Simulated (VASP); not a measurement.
Given:

```xyz
2
Lattice="0.0000 2.7846 2.7846 2.7846 0.0000 2.7846 2.7846 2.7846 0.0000" Properties=species:S:1:pos:R:3 pbc="T T T"
Mg     0.1200     0.0500     0.0000
Se     2.7846     2.7846     2.7846
```

Level of theory: PBE GGA, VASP's PBE PAW potentials (set 64) (plane waves; VASP 6.6.1). Numerical set-up: 400 eV cut-off, 6×6×6 Γ-centred mesh, Gaussian smearing of 0.050 eV, potentials Mg Se.

Energy and stress use the plane-wave basis of the starting cell.

Problem. The ions, cell shape and volume are relaxed. What does this cell relax into?

Solution. 
```xyz
2
Lattice="0.0000 2.7525 2.7524 2.7524 0.0000 2.7524 2.7524 2.7525 0.0000" Properties=species:S:1:pos:R:3 pbc="T T T"
Mg     0.0593     2.7771     2.7524
Se     2.8118     2.7774     2.7524
```
Space group Fm-3m (225), at a tolerance of 0.03 Å.

Problem. How do energy and volume change from the first to the last step?

Solution. The energy (σ→0) changes by -11.8 meV/atom and the volume by -3.4 %, in 14 ionic steps.

| step | E(σ→0) (eV) | max force (eV/Å) | pressure (GPa) | volume (Å³) |
|---|---|---|---|---|
| 1 | -7.4623 | 0.225 | -1.62 | 43.18 |
| 2 | -7.4745 | 0.208 | 0.09 | 41.83 |
| 3 | -7.4750 | 0.203 | 0.53 | 41.51 |
| 4 | -7.4797 | 0.142 | 0.32 | 41.58 |
| 5 | -7.4841 | 0.017 | -0.03 | 41.75 |
| 6 | -7.4857 | 0.006 | -0.04 | 41.73 |
| 7 | -7.4858 | 0.013 | -0.03 | 41.72 |
| 8 | -7.4858 | 0.008 | 0.03 | 41.68 |
| 9 | -7.4858 | 0.005 | 0.06 | 41.66 |
| 10 | -7.4858 | 0.001 | 0.00 | 41.70 |
| 11 | -7.4858 | 0.001 | 0.00 | 41.70 |
| 12 | -7.4858 | 0.001 | 0.00 | 41.70 |
| 13 | -7.4858 | 0.001 | 0.01 | 41.70 |
| 14 | -7.4858 | 0.001 | 0.00 | 41.71 |

The compound is MgSe in the rock salt structure. In the starting cell atoms are displaced from their ideal sites. This run relaxes it. Symmetry was kept, so distortions that lower it aren't found.
